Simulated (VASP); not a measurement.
Output of a VASP run:

OSZICAR:
```
       N       E                     dE             d eps       ncg     rms          rms(c)
DAV:   1     0.241719291550E+02    0.24172E+02   -0.34771E+03   464   0.766E+02
DAV:   2    -0.688133047875E+01   -0.31053E+02   -0.29653E+02   648   0.100E+02
DAV:   3    -0.779892361629E+01   -0.91759E+00   -0.91759E+00   568   0.245E+01
DAV:   4    -0.780183519599E+01   -0.29116E-02   -0.29116E-02   696   0.158E+00
DAV:   5    -0.780183918970E+01   -0.39937E-05   -0.39937E-05   584   0.491E-02    0.294E+00
DAV:   6    -0.753484280650E+01    0.26700E+00   -0.57031E-01   512   0.351E+00    0.186E+00
DAV:   7    -0.749095838396E+01    0.43884E-01   -0.23377E-01   584   0.240E+00    0.930E-01
DAV:   8    -0.749037924637E+01    0.57914E-03   -0.95697E-03   536   0.713E-01    0.204E-01
DAV:   9    -0.749034395067E+01    0.35296E-04   -0.12658E-04   640   0.844E-02    0.123E-01
DAV:  10    -0.749036451343E+01   -0.20563E-04   -0.17350E-04   560   0.739E-02    0.272E-02
DAV:  11    -0.749035907147E+01    0.54420E-05   -0.22939E-05   528   0.236E-02    0.103E-02
DAV:  12    -0.749035919404E+01   -0.12257E-06   -0.20750E-06   432   0.849E-03
   1 F= -.74903592E+01 E0= -.74903592E+01  d E =-.749036E+01
```

### OUTCAR
```
------------------------ aborting loop because EDIFF is reached ----------------------------------------
  FORCE on cell =-STRESS in cart. coord.  units (eV):
  Direction    XX          YY          ZZ          XY          YZ          ZX
  --------------------------------------------------------------------------------------
  Total        0.0039212      0.0039212      0.0039212      0.0000000     -0.0000000      0.0000000
  in kB        0.1507077      0.1507077      0.1507077      0.0000000     -0.0000000      0.0000000
  external PRESSURE =       0.1507077 kB  Pullay stress =       0.0000000 kB
  volume of cell :       41.69
      direct lattice vectors                 reciprocal lattice vectors
     0.000000000  2.752031788  2.752031788    -0.181683948  0.181683948  0.181683948
     2.752031788  0.000000000  2.752031788     0.181683948 -0.181683948  0.181683948
     2.752031788  2.752031788  0.000000000     0.181683948  0.181683948 -0.181683948
 POSITION                                       TOTAL-FORCE (eV/Angst)
 -----------------------------------------------------------------------------------
      0.00000      0.00000      0.00000        -0.000000     -0.000000      0.000000
      2.75203      2.75203      2.75203         0.000000      0.000000     -0.000000
 -----------------------------------------------------------------------------------
    total drift:                                0.000000      0.000000      0.000000
  FREE ENERGIE OF THE ION-ELECTRON SYSTEM (eV)
  ---------------------------------------------------
  free  energy   TOTEN  =        -7.4903591940 eV

  energy  without entropy=       -7.4903591940  energy(sigma->0) =       -7.49035919

 reached required accuracy - stopping structural energy minimisation
```
(Selected blocks of OUTCAR.)

**POSCAR**
```
MgSe
1
   -0.0000000000     2.7520317876     2.7520317876
    2.7520317876     0.0000000000     2.7520317876
    2.7520317876     2.7520317876    -0.0000000000
Mg Se
1 1
Direct
  0.0000000000   0.0000000000   0.0000000000
  0.5000000000   0.5000000000   0.5000000000
```

Reconstruct the remaining input files.

This is not unique; one that fits is the input of the run itself, PBE GGA, plane waves, VASP's PBE PAW potentials (set 64).

**INCAR**
```
LASPH = .TRUE.   # aspherical one-centre terms
ISIF = 3
LREAL = .FALSE.   # projection in real space or not
NELM = 100
LWAVE = .FALSE.
SIGMA = 0.05   # width (eV)
ALGO = Normal
LCHARG = .FALSE.
EDIFFG = -0.01   # ionic stop
EDIFF = 1E-6
PREC = Accurate
LMAXMIX = 4   # l cut-off of mixed one-centre charges
IBRION = 2
ENCUT = 480   # plane-wave cut-off (eV)
ISMEAR = 0
NSW = 60
SYSTEM = MgSe
GGA = PE
```

**KPOINTS**
```
Automatic mesh
0
Gamma
8 8 8
0 0 0
```

POTCAR, in this order: Mg Se (PBE.64 set). Program: vasp_std.

The compound is MgSe in the rock salt structure. It was relaxed first. The start is the result of an earlier pass.
